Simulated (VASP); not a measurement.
Runs of VASP 6.6.1 on ScCr. The structure is hexagonal, space group P6_3mc (No. 186). The conventional cell has a = 3.784 Å, b = 3.784 Å, c = 5.732 Å, α = 90.00°, β = 90.00°, γ = 120.00°. Sc (site symmetry 3m) is surrounded by 4 Cr at 2.26 to 2.27 Å. Cr (site symmetry 3m) has 4 Sc at 2.26 to 2.27 Å as nearest neighbours. The cell was built by a generator and needn't be a form met in nature.

| task | level | potentials or basis | spin | U | cell | smearing | other keys | gap on the mesh (eV) | pressure (GPa) | moment (μB) | largest force (eV/Å) |
| --- | --- | --- | --- | --- | --- | --- | --- | --- | --- | --- | --- |
| relaxation of the atoms | LDA | VASP PAW LDA potentials, release 64 (Sc_sv, Cr_pv) | collinear, ferromagnetic start | - | atoms relaxed | methfessel-paxton 0.2 eV | - | none | 11.0 | 5.29 | - |
| single point | PBE | VASP PAW PBE potentials, release 64 (Sc_sv, Cr_pv) | collinear, ferromagnetic start | - | as given | fermi-dirac 0.05 eV | - | none | (a) | 6.14 | 0.86 |
| atomic charges | r2SCAN+U | VASP PAW PBE potentials, release 64 (Sc_sv, Cr_pv) | collinear, ferromagnetic start | Cr d U = 5.3 eV, Sc d U = 3 eV | as given | methfessel-paxton 0.2 eV | - | none | 47.3 | 9.41 | 0.45 |
| single point | PBE+D4+U | VASP PAW PBE potentials, release 64 (Sc_sv, Cr_pv) | collinear, random start | Cr d U = 4.5 eV, Sc d U = 5 eV | as given | tetrahedron | LASPH = no; PREC = Normal | none | 43.0 | 7.92 | 0.76 |

Alike in all rows: k mesh 8 × 8 × 5; cutoff (eV) 520.

Task: Fill in the values left out.

Result: (a) 22.5.

Caveats: the pressure on the cell as given is tens of GPa (some runs); the U is typed as a test and isn't derived for this compound (some runs); so large a pressure means that the cell lies far from this level's equilibrium, or that cutoff or potentials fall short (some runs); the PAW data sets were made with another functional, which shifts forces and pressure a little (some runs); pairwise dispersion overbinds metals, which lowers pressure and volume (some runs); tetrahedron occupations give inexact forces and stress in metals (some runs).

A gap of «none» marks a metal or a gap under the smearing width.

Timing: 4 timed runs behind this (inputs of 4 atoms) took 2.9 to 15 min of wall time each, on one MPI rank of Intel Xeon Platinum 8488C (Sapphire Rapids). Of these: PBE single point, 2.9 min; PBE+D4+U single point, 4.6 min; LDA relaxation, 9.2 min. Launch command of the longest: `mpirun -np 1 vasp_std > vasp.out`. Each time covers all that its run computed. The hosts were shared, so the times are rough.
